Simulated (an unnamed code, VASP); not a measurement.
**ZrN (ZrN strained to the junction's net): VASP beside the unnamed code**

Wanted: the spread between two codes on one cell, functional and k mesh. The cell is generated by rule, not measured, and may not be a known phase. The structure shown is the end of the unnamed-code relaxation below.

Program: the unnamed code. Level of theory: plane waves, with VASP 6.6.1 beside it; single point at PBE with D3(BJ) and single point at LDA. Results are calculated unless marked as measured.

### 1. Set-up

It takes space group R-3m (No. 166, trigonal). Conventional cell: a = 3.097 Å, b = 3.097 Å, c = 8.165 Å, α = 90.00°, β = 90.00°, γ = 120.00°. Nearest to Zr lie 6 N at 2.25 Å. Nearest to N lie 6 Zr at 2.25 Å. Farther neighbours and most contacts between anions are not listed.

### 2. The unnamed code: relaxation, PBE with D3(BJ)

The unnamed code runs on its default PAW (the set named soft_2) files.

This run makes the geometry at which the two programs are then compared.

input.yaml reads:

```yaml
crystal:
  lattice:
    - [3.097, 0.0, 0.0]
    - [-1.5485, 2.6820806755, 0.0]
    - [0.0, 0.0, 8.2343885018]
  atoms:
    - { symbol: Zr, position: [0.0, 0.0, 0.0] }
    - { symbol: "N", position: [0.3333333333, 0.6666666667, 0.1666666667] }
    - { symbol: Zr, position: [0.6666666667, 0.3333333333, 0.3333333333] }
    - { symbol: "N", position: [0.0, 0.0, 0.5] }
    - { symbol: Zr, position: [0.3333333333, 0.6666666667, 0.6666666667] }
    - { symbol: "N", position: [0.6666666667, 0.3333333333, 0.8333333333] }
kpoints:
  mp_grid: { grid: [12, 12, 4] }
scf:
  occupations: { method: fermi_dirac, width: 0.1 }
  max_iter: 150
hamiltonian:
  xc: pbe
  dispersion: d3bj
relax:
  f_tol: 0.01
  max_steps: 40
  cell: { fix: [a, b, angles] }
```

Command:

```console
dft run input.yaml --threads 4 --pin off --max-ram 16384MiB --backend cpu --events-out ev --progress --plain --runs-dir out
```

Numbers of over 12 decimals in the logs are rounded to 6 here.

The log of the run:

```text
Engine: dft, aarch64-unknown-linux-gnu
Pseudopotentials: kind: paw
Pseudopotential: Zr, paw, valence charge 12, recommended cutoff 420 eV (normal), Zr.paw
Pseudopotential: N, paw, valence charge 5, recommended cutoff 420 eV (normal), N.paw
Functional definition: PBE
  parameter kappa = 0.804
  parameter beta = 0.066725
  exchange = pbe_x(kappa = kappa, mu = beta*pi^2/3)
  correlation = pbe_c(beta = beta)
Crystal: 6 atoms, lattice volume = 68.398 Å³
Basis set: ecut = 420 eV, 1359 PW (Γ), exchange–correlation on 48×48×120 points (8 copies of the dense FFT grid, shifted against one another)
Bands: 32, of which v1, the nominal top of the filled ones, is band 26 counted from 1 (25 counted from 0)
Symmetry: 36 space group operations
Space group: R-3m (ITA 166), of the structure as read, at distance tolerance 4.1e-5 Å
k-points: 69 of 576
Non-local potential: Zr, projectors of the file, l = 0: 3, l = 1: 2, l = 2: 2, l = 3: 2
Non-local potential: N, projectors of the file, l = 0: 2, l = 1: 2, l = 2: 1
PAW form: soft (Blöchl's): semilocal exchange-correlation on the pseudo side does not see the compensation charge
PAW one-centre angular grid: Zr, 590 points (default); XC on 64 Gauss nodes
PAW one-centre angular grid: N, 110 points (default); XC on 64 Gauss nodes
Initial density: superposition of atomic densities (neutral atoms: chi_scale 0, normalization atom), corrected by the library's trained network
Initial wavefunctions: pseudopotential atomic-orbital guess
Functional: x = pbe(κ = 0.804, μ = 0.219515), c = pbe(β = 0.066725)
SCF iter   1: F=—  HF=-13716.193807 eV  |F-HF|=—  |Δ(HF+E_count)|=         —  Δρ=2.16e-3  dr2=2.90e-3  ethr=1.77e-3  ⟨swp⟩=4.7  Hψ=8610  notcnv=0
preconditioner: auto → Kerker (q_TF=auto, 2.598 Å⁻¹)  [metal: Δε(μ)=0.031 eV  Ē_g=17.623 eV  σ=0.100 eV  W_gap=0.08  n_scr=24 (ndim 8)  ℏωp=30.1 eV  f_vac=0.000  D(μ)=1.68/eV (n_scr^D=4)]
SCF iter   2: F=—  HF=-13716.191716 eV  |F-HF|=—  |Δ(HF+E_count)|=   2.09e-3  Δρ=9.59e-4  dr2=4.47e-4  ethr=5.69e-6  ⟨swp⟩=2.0  Hψ=4454  notcnv=0
SCF iter   3: F=—  HF=-13716.191688 eV  |F-HF|=—  |Δ(HF+E_count)|=   2.82e-5  Δρ=3.78e-4  dr2=9.27e-5  ethr=8.77e-7  ⟨swp⟩=2.0  Hψ=2839  notcnv=0
SCF iter   4: F=—  HF=-13716.191693 eV  |F-HF|=—  |Δ(HF+E_count)|=   5.51e-6  Δρ=6.86e-5  dr2=2.78e-6  ethr=1.82e-7  ⟨swp⟩=2.9  Hψ=4062  notcnv=0
SCF iter   5: F=—  HF=-13716.191693 eV  |F-HF|=—  |Δ(HF+E_count)|=   3.38e-7  Δρ=1.37e-5  dr2=1.16e-7  ethr=5.45e-9  ⟨swp⟩=2.4  Hψ=3082  notcnv=0
SCF iter   6: F=-13716.191693 eV  HF=-13716.191693 eV  |F-HF|=2.47e-9  |Δ(HF+E_count)|=  7.53e-10  Δρ=3.72e-6  dr2=5.88e-9  ethr=1.96e-10  ⟨swp⟩=4.0  Hψ=6940  notcnv=0
SCF 1 converged in 6 iterations: F = -13716.191693 eV  dr2 = 5.88e-9
  greatest PAW one-centre occupation: 0.996 electrons in one spin orbital (limit 2), on the Zr atom at site 4 (counted from 0), in its partial waves of l = 0
relax step   1: F+E_penalty+E_count = -13716.19169314 eV  Δ(F+E_penalty+E_count) = +0.000e0 eV  max|allowed force component| = 3.204e-27 eV/Å  Δτ_max = 0.0000 Å  P = +10.918 GPa  Ω = 68.398 Å³  fix = [a, b, alpha, beta, gamma]  reactions: a +18.498, b +18.498 GPa  (6 SCF iters, dr2 threshold 1.00e-7 eV, accepted)
[...]
relax step   2: F+E_penalty+E_count = -13716.19686256 eV  Δ(F+E_penalty+E_count) = -5.169e-3 eV  max|allowed force component| = 1.655e-27 eV/Å  Δτ_max = 0.0000 Å  P = +15.716 GPa  Ω = 67.382 Å³  energy of the carried Pulay correction = +2.405e-3 eV  fix = [a, b, alpha, beta, gamma]  reactions: a +21.857, b +21.857 GPa  (5 SCF iters, dr2 threshold 6.00e-7 eV, accepted)
[...]
relax step   3: F+E_penalty+E_count = -13716.20056978 eV  Δ(F+E_penalty+E_count) = -3.707e-3 eV  max|allowed force component| = 2.830e-26 eV/Å  Δτ_max = 0.0000 Å  P = +13.523 GPa  Ω = 67.836 Å³  energy of the carried Pulay correction = +1.324e-3 eV  fix = [a, b, alpha, beta, gamma]  reactions: a +20.306, b +20.306 GPa  (4 SCF iters, dr2 threshold 6.00e-7 eV, accepted)
[...]
relax step   4: F+E_penalty+E_count = -13716.19943212 eV  Δ(F+E_penalty+E_count) = +1.138e-3 eV  max|allowed force component| = 3.277e-28 eV/Å  Δτ_max = 0.0000 Å  P = +13.496 GPa  Ω = 67.836 Å³  fix = [a, b, alpha, beta, gamma]  reactions: a +20.291, b +20.291 GPa  stress off target by 9.47e-2 GPa on what of the cell is left free  SCF on the basis re-selected at this cell (its energy is not comparable with the rows above)  (5 SCF iters)
[...]
relax step   5: F+E_penalty+E_count = -13716.19946520 eV  Δ(F+E_penalty+E_count) = -3.308e-5 eV  max|allowed force component| = 8.067e-27 eV/Å  Δτ_max = 0.0000 Å  P = +13.554 GPa  Ω = 67.824 Å³  energy of the carried Pulay correction = +2.938e-5 eV  fix = [a, b, alpha, beta, gamma]  reactions: a +20.332, b +20.332 GPa  (3 SCF iters, dr2 threshold 2.24e-8 eV, accepted)
[...]
relax step   6: F+E_penalty+E_count = -13716.19944137 eV  Δ(F+E_penalty+E_count) = +2.384e-5 eV  max|allowed force component| = 1.187e-27 eV/Å  Δτ_max = 0.0000 Å  P = +13.554 GPa  Ω = 67.824 Å³  fix = [a, b, alpha, beta, gamma]  reactions: a +20.332, b +20.332 GPa  stress off target by 1.85e-3 GPa on what of the cell is left free  SCF on the basis re-selected at this cell (its energy is not comparable with the rows above)  (4 SCF iters)
basis re-selected at this cell: Δ(F+E_penalty+E_count) = +2.384e-5 eV, ΔP = -0.000 GPa vs the last step (what re-selecting the basis moved, of the pressure what is left beyond the Pulay correction that the steps carried, after the strain that the cell walked since its last selection, with what the two solves' SCF thresholds leave and, on support functions, any second-order correction that the steps lacked; it is no m [...]
SCF converged after 4 iterations
Free energy (F): -13716.199441 eV
Harris-Foulkes:  -13716.199441 eV  (|F-HF|=7.28e-12)
Internal energy: -13716.142611 eV  (E = F + TS)
E sigma→0 (E₀):  -13716.171026 eV
Entropy (-TS):   -0.056830 eV (-9.472 meV/atom)
Fermi energy:    18.848564 eV
--- Per-component energies (eV) ---
  E_band       = -16.270352
  E_kinetic    = 1417.332730
  E_local      = -1756.644213  (includes V_loc(G=0)·N_el)
  E_nonlocal   = 370.302719
  E_hartree    = 533.444657
  E_xc         = -677.105466
  E_vxc        = -818.036944  (∫ρ·V_xc dr)
  E_paw        = -9242.364207  (= ΣΔE_a)
  E_vpaw       = -296.114315  (= ΣTr[D̂ρ^β])
  E_aug_tail   = 0.000343  (compensation charges beyond the density's cutoff)
  E_ewald      = -4358.375710
  E_disp       = -2.733464  (pairwise vdW)
  E_smearing   = -0.056830  (= −TS)
  E_closure    = -0.000000  (closes the sum)
  Σ components = -13716.199441   (vs F -13716.199441, Δ=0.00e0)
--- Forces (eV/Å), atoms counted from 1 ---
  atom   1  Zr     0.00000000    -0.00000000     0.00000000
  atom   2  N     -0.00000000     0.00000000     0.00000000
  atom   3  Zr     0.00000000     0.00000000    -0.00000000
  atom   4  N      0.00000000     0.00000000     0.00000000
  atom   5  Zr     0.00000000     0.00000000     0.00000000
  atom   6  N     -0.00000000     0.00000000     0.00000000
  max |Σ_I F_I| component: 1.35e-27 eV/Å
--- Stress (GPa, compression-positive) ---
       20.331941       0.000000       0.000000
        0.000000      20.331941      -0.000000
        0.000000      -0.000000      -0.001852
  P = ⅓ Tr σ = 13.5540 GPa (135.540 kbar)
--- Relaxed structure (4 steps of the walk, 4 accepted, 2 SCFs on fresh bases) ---
  F+E_penalty+E_count = -13716.19944137 eV   max|allowed force component| = 1.187e-27 eV/Å   (the final SCF, on the basis selected at the relaxed cell)
  cell:  # Å, volume = 67.8240 Å³
    - [3.097000, 0, 0]
    - [-1.548500, 2.682081, 0]
    - [0, 0, 8.165268]
  atoms:
    - { symbol: Zr, position: [0, 0, 0] }
    - { symbol: N, position: [0.333333, 0.666667, 0.166667] }
    - { symbol: Zr, position: [0.666667, 0.333333, 0.333333] }
    - { symbol: N, position: [0, 0, 0.5] }
    - { symbol: Zr, position: [0.333333, 0.666667, 0.666667] }
    - { symbol: N, position: [0.666667, 0.333333, 0.833333] }
```

The job ended after 9 s (4 threads of Arm Neoverse V2, shared host; peak memory 0.46 GiB).

Reading the cycles: dr2 is the Hartree energy of the density residual (eV), the measure of convergence; HF is the Harris–Foulkes estimate of the energy, which meets the free energy F at convergence.

### 3. VASP: single point, PBE with D3(BJ)

The same cell, functional, mesh and smearing now go to VASP, with its own data sets and cutoff.

Lines of VASP's logs that name or quote its potential files are left out.

INCAR reads:

```
SYSTEM = ZrN
PREC = Accurate
ENCUT = 520
EDIFF = 1E-06
NELM = 100
ISMEAR = -1
SIGMA = 0.1
LREAL = .FALSE.
ALGO = Normal
GGA = PE
IVDW = 12
NBANDS = 31
LORBIT = 11
LWAVE = .FALSE.
LCHARG = .FALSE.
KPAR = 8
ISIF = 2
```

POSCAR reads:

```
ZrN
1.0
    3.0970000000      0.0000000000      0.0000000000
   -1.5485000000      2.6820806755      0.0000000000
    0.0000000000      0.0000000000      8.1652684743
Zr N
3 3
Direct
    0.0000000000      0.0000000000      0.0000000000
    0.6666666667      0.3333333333      0.3333333333
    0.3333333333      0.6666666667      0.6666666667
    0.3333333333      0.6666666667      0.1666666667
    0.0000000000      0.0000000000      0.5000000000
    0.6666666667      0.3333333333      0.8333333333
```

KPOINTS reads:

```
Automatic mesh
0
Gamma
12 12 4
0 0 0
```

Potentials, in the order of the species: Zr_sv and N (PBE family, release 64).

Command:

```console
mpirun -np 8 vasp_std
```

The log of the run:

```text
[banner, memory and clock lines left out]
running    8 mpi-ranks, on    1 nodes
 distrk:  each k-point on    1 cores,    8 groups
 distr:  one band on    1 cores,    1 groups

 POSCAR found type information on POSCAR ZrN
 POSCAR found :  2 types and       6 ions
|                                                                             |
|           W    W    AA    RRRRR   N    N  II  N    N   GGGG   !!!           |
|           W    W   A  A   R    R  NN   N  II  NN   N  G    G  !!!           |
|           W    W  A    A  R    R  N N  N  II  N N  N  G       !!!           |
|           W WW W  AAAAAA  RRRRR   N  N N  II  N  N N  G  GGG   !            |
|           WW  WW  A    A  R   R   N   NN  II  N   NN  G    G                |
|           W    W  A    A  R    R  N    N  II  N    N   GGGG   !!!           |
|                                                                             |
|     For optimal performance we recommend to set                             |
|       NCORE = 2 up to number-of-cores-per-socket                            |
|     NCORE specifies how many cores store one orbital (NPAR=cpu/NCORE).      |
|     This setting can greatly improve the performance of VASP for DFT.       |
|     The default, NCORE=1 might be grossly inefficient on modern             |
|     multi-core architectures or massively parallel machines. Do your        |
|     Unfortunately you need to use the default for GW and RPA                |
|     calculations (for HF NCORE is supported but not extensively tested      |
|     yet).                                                                   |
|                                                                             |

 LDA part: xc-table for (Slater+PW92), standard interpolation
 POSCAR, INCAR and KPOINTS ok, starting setup
 FFT: planning ... GRIDC
 FFT: planning ... GRID_SOFT
 FFT: planning ... GRID
 WAVECAR not read
 entering main loop
       N       E                     dE             d eps       ncg     rms          rms(c)
DAV:   1     0.505951257278E+03    0.50595E+03   -0.28563E+04  4278   0.169E+03
DAV:   2    -0.293781327923E+02   -0.53533E+03   -0.52234E+03  5200   0.478E+02
DAV:   3    -0.688581532837E+02   -0.39480E+02   -0.39148E+02  6617   0.114E+02
DAV:   4    -0.709215094360E+02   -0.20634E+01   -0.20609E+01  6324   0.225E+01
DAV:   5    -0.709622014321E+02   -0.40692E-01   -0.40687E-01  5911   0.334E+00    0.429E+01
DAV:   6    -0.606262977247E+02    0.10336E+02   -0.62046E+01  4946   0.400E+01    0.188E+01
DAV:   7    -0.606489819078E+02   -0.22684E-01   -0.53060E+00  6728   0.103E+01    0.102E+01
DAV:   8    -0.606398292370E+02    0.91527E-02   -0.24161E-01  5125   0.336E+00    0.935E-01
DAV:   9    -0.606325293854E+02    0.72999E-02   -0.11078E-01  5847   0.140E+00    0.657E-01
DAV:  10    -0.606319261391E+02    0.60325E-03   -0.16997E-02  5405   0.874E-01    0.193E-01
DAV:  11    -0.606319646707E+02   -0.38532E-04   -0.79323E-04  6305   0.208E-01    0.557E-02
DAV:  12    -0.606319395306E+02    0.25140E-04   -0.57183E-05  5787   0.464E-02    0.190E-02
DAV:  13    -0.606319393101E+02    0.22057E-06   -0.31619E-06  4251   0.131E-02
   1 F= -.63364591E+02 E0= -.63336181E+02  d E =-.568192E-01
```

From OUTCAR (step 3):

```text
ion  position               nearest neighbor table
   1  0.000  0.000  0.000-   4 2.25   6 2.25   4 2.25   6 2.25   6 2.25   4 2.25   2 3.26   3 3.26
                             3 3.26   2 3.26   3 3.26   2 3.26
   2  0.667  0.333  0.333-   4 2.25   4 2.25   4 2.25   5 2.25   5 2.25   5 2.25   1 3.26   1 3.26
                             1 3.26   3 3.26   3 3.26   3 3.26
   3  0.333  0.667  0.667-   6 2.25   6 2.25   6 2.25   5 2.25   5 2.25   5 2.25   1 3.26   1 3.26
                             1 3.26   2 3.26   2 3.26   2 3.26
   4  0.333  0.667  0.167-   2 2.25   2 2.25   2 2.25   1 2.25   1 2.25   1 2.25
   5  0.000  0.000  0.500-   2 2.25   3 2.25   3 2.25   2 2.25   2 2.25   3 2.25
   6  0.667  0.333  0.833-   3 2.25   3 2.25   3 2.25   1 2.25   1 2.25   1 2.25

  LATTYP: Found a hexagonal cell.
 ALAT       =     3.0970000000
 C/A-ratio  =     2.6365090327

 Subroutine GETGRP returns: Found 12 space group operations
 (whereof 12 operations were pure point group operations)

The static configuration has the point symmetry D_3d.

 Found     69 irreducible k-points:

   k-points           NKPTS =     69   k-points in BZ     NKDIM =     69   number of bands    NBANDS=     31

   dimension x,y,z NGX =    24 NGY =   24 NGZ =   64
   dimension x,y,z NGXF=    48 NGYF=   48 NGZF=  128

   ENCUT  =  520.0 eV  38.22 Ry    6.18 a.u.   5.76  5.76 15.18*2*pi/ulx,y,z

   NELECT =      51.0000    total number of electrons

 k-points in reciprocal lattice and weights: Automatic mesh
   0.00000000  0.00000000  0.00000000       0.002
   0.08333333  0.00000000  0.00000000       0.010
   0.16666667 -0.00000000  0.00000000       0.010
   0.25000000 -0.00000000  0.00000000       0.010
   0.33333333 -0.00000000  0.00000000       0.010
   0.41666667  0.00000000  0.00000000       0.010
   0.50000000 -0.00000000  0.00000000       0.005
   0.08333333  0.08333333  0.00000000       0.010
   0.16666667  0.08333333  0.00000000       0.021
[...]
0.33333333  0.25000000  0.50000000       0.021
   0.33333333  0.33333333  0.50000000       0.003

 average (electrostatic) potential at core
       1 -71.2369       2 -71.2369       3 -71.2369       4 -56.7294       5 -56.7294
       6 -56.7294

 E-fermi :  12.7552

 k-point     1 :       0.0000    0.0000    0.0000
  band No.  band energies     occupation
    ...
     23      10.2341      2.00000
     24      10.2341      2.00000
     25      11.6343      1.99997
     26      12.6665      1.41625
     27      12.6665      1.41625
     28      14.2534      0.00000
     29      14.2534      0.00000
     30      14.6313      0.00000
     31      14.6316      0.00000

 k-point     2 :       0.0833    0.0000    0.0000
  band No.  band energies     occupation
    ...
     22       9.3709      2.00000
     23       9.6947      2.00000
     24       9.9549      2.00000
     25      11.8303      1.99981
     26      12.7082      1.23046
     27      12.9428      0.26563
     28      13.4968      0.00120
     29      14.1042      0.00000
     30      14.5334      0.00000
     31      14.9571      0.00000

 k-point     3 :       0.1667   -0.0000    0.0000
  band No.  band energies     occupation
    ...
     22       8.4241      2.00000
     23       8.9033      2.00000
     24       9.3672      2.00000
     25      12.0620      1.99805
     26      12.3719      1.95763
     27      13.0574      0.09286
     28      13.6394      0.00029
     29      14.3261      0.00000
     30      14.5304      0.00000
     31      15.6492      0.00000

 Edisp (eV)   -2.73265

  Total       8.73928     8.73928     0.13771     0.00000     0.00000     0.00000
  in kB     206.44426   206.44426     3.25302     0.00000     0.00000     0.00000
  external pressure =      138.71 kB  Pullay stress =        0.00 kB

  energy-cutoff  :      520.00
  volume of cell :       67.82
      direct lattice vectors                 reciprocal lattice vectors
     3.097000000  0.000000000  0.000000000     0.322893122  0.186422431  0.000000000
    -1.548500000  2.682080675  0.000000000     0.000000000  0.372844862  0.000000000
     0.000000000  0.000000000  8.165268474     0.000000000  0.000000000  0.122469947

 POSITION                                       TOTAL-FORCE (eV/Angst)
 -----------------------------------------------------------------------------------
      0.00000      0.00000      0.00000        -0.000000     -0.000000      0.000000
      1.54850      0.89403      2.72176         0.000000     -0.000000      0.000000
     -0.00000      1.78805      5.44351        -0.000000     -0.000000      0.000000
     -0.00000      1.78805      1.36088         0.000000      0.000000     -0.000000
      0.00000      0.00000      4.08263        -0.000000     -0.000000      0.000000
      1.54850      0.89403      6.80439        -0.000000     -0.000000      0.000000
 -----------------------------------------------------------------------------------
    total drift:                                0.000000      0.000000     -0.000000

  FREE ENERGIE OF THE ION-ELECTRON SYSTEM (eV)
  ---------------------------------------------------
  free  energy   TOTEN  =       -63.3645909640 eV

  energy  without entropy=      -63.3077717222  energy(sigma->0) =      -63.33618134

 total charge
# of ion       s       p       d       tot
------------------------------------------
    1        2.175   6.049   1.760   9.983
    2        2.175   6.049   1.760   9.983
    3        2.175   6.049   1.760   9.983
    4        1.248   2.515   0.000   3.763
    5        1.248   2.515   0.000   3.763
    6        1.248   2.515   0.000   3.763
--------------------------------------------------
tot         10.269  25.691   5.279  41.238

[... 3 further parts left out ...]
```

The run ends at a pressure of 13.87 GPa.

### 4. Comparison

Known differences besides the PAW data sets themselves: the cutoff is 420 eV in the unnamed code and 520 eV in VASP; VASP leaves aspherical gradient terms in its spheres out (LASPH is not set), the unnamed code keeps them; the unnamed code's pressure holds a Pulay correction, VASP's none. Total energies have different zeros and are not compared.

The two programs side by side:

```tsv
quantity	unnamed code	VASP	difference
pressure (GPa)	13.55	13.87	-0.32
```

### 5. Further runs

How far does this hang on the set-up? Further runs change one program's set-up at a time, as the table lists.

```tsv
run	difference in pressure (GPa)
as above	-0.32
VASP with the data sets Zr_sv_GW and N_GW and a cutoff of 680 eV	0.11
VASP with the data sets Zr_sv and N_h and a cutoff of 1210 eV	-0.33
```

(Continued in part 2 of 2.)

[Lines on the potential files, build, host, timing and source positions are cut from VASP's logs without a mark.]

[Logs are printed without paths, hosts, clocks, repeated set-up lines and the standing remarks that a program may print on its own settings, such as how far it seeks lower states.]

[Hosts, paths, dates, database ids (printed as entryN), source tags and the programs' standing remarks are cut or masked in the printed files.]
